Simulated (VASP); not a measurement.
Given:

```xyz
3
Lattice="1.4982 -2.5949 0.0000 1.4982 2.5949 0.0000 0.0000 0.0000 3.2663" Properties=species:S:1:pos:R:3 pbc="T T T"
Al     0.0000     0.0000     3.2663
B      1.4982     0.8650     1.6332
B      1.4982    -0.8650     1.6332
```

These are revTPSS meta-GGA, VASP's PBE PAW potentials (set 64) (plane waves; VASP) values and carry that method's errors. Settings: 520 eV cut-off, 13×13×11 Γ-centred mesh, tetrahedra with Blöchl corrections, potentials Al B.

### Question
Tabulate the total density of states (states/eV per cell) against energy (eV; zero at the valence-band maximum or, without a gap, the Fermi level).

### Answer

```tsv
E (eV)	DOS (states/eV)
-9.98	0.51
-9.74	0.55
-9.50	0.58
-9.26	0.58
-9.02	0.62
-8.90	0.61
-8.66	0.68
-8.42	0.72
-8.18	0.67
-7.94	0.64
-7.70	0.56
-7.46	0.63
-7.22	0.73
-6.98	0.90
-6.74	0.71
-6.62	0.74
-6.38	0.75
-6.14	0.76
-5.90	0.80
-5.66	0.86
-5.42	0.83
-5.18	0.87
-4.94	0.95
-4.70	1.08
-4.46	1.03
-4.34	1.06
-4.10	1.07
-3.86	0.97
-3.62	0.89
-3.38	0.78
-3.14	0.73
-2.90	0.69
-2.66	0.65
-2.42	0.62
-2.18	0.60
-2.06	0.58
-1.82	0.54
-1.58	0.43
-1.34	0.37
-1.10	0.29
-0.86	0.28
-0.62	0.30
-0.38	0.32
-0.14	0.35
0.10	0.39
0.22	0.42
0.46	0.46
0.70	0.50
0.94	0.54
1.18	0.59
1.42	0.60
1.66	0.62
1.90	0.62
2.14	0.59
2.38	0.77
2.50	0.86
2.74	1.06
2.98	1.17
3.22	1.28
3.46	1.22
```
Within 2 eV below the Fermi level the largest weight inside VASP's projection spheres is B p, then Al s.

The compound is AlB2 in the AlB2 type structure. It was relaxed first. The electron count is odd and the run is not spin-polarised, which forces a metal.
